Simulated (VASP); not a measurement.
Given:

```
DyZn
1.0
    3.54308     0.00000     0.00000
    0.00000     3.54308     0.00000
    0.00000     0.00000     3.54213
Zn Dy
1 1
Direct
  0.50000   0.50000   0.50000
  0.00000   0.00000   0.00000
```

The numbers are results of r2SCAN meta-GGA with spin-orbit coupling, VASP's PBE PAW potentials (set 64) (plane waves; VASP), not measurements. Run with 400 eV cut-off, 9×9×9 Γ-centred mesh, Gaussian smearing of 0.050 eV, potentials Zn Dy_3.

The 4f electrons are frozen in the core of the lanthanide potential, so the 4f levels and their magnetism are missing.

**Question.** The job: DyZn (nearly cubic, run with tetragonal symmetry), 2 atoms, r2SCAN+SOC, static run with bands along high-symmetry lines, 400 eV, 9×9×9 Γ-centred mesh. Roughly how much core time does it take on a busy server core?

**Answer.** About 5 core-minutes (one run on a shared machine, a rough figure). It had 75 irreducible k-points, 28 bands, up to 1636 plane-wave coefficients per band (both spinor components together) and 15 electronic steps.

The structure comes from a measured DyZn entry (P4/mmm) of the Crystallography Open Database, whose conditions weren't checked. It was relaxed first. The relaxed cell is Pm-3m only within a loose tolerance: VASP found 16 symmetry operations (tetragonal), which set the number of irreducible k-points.
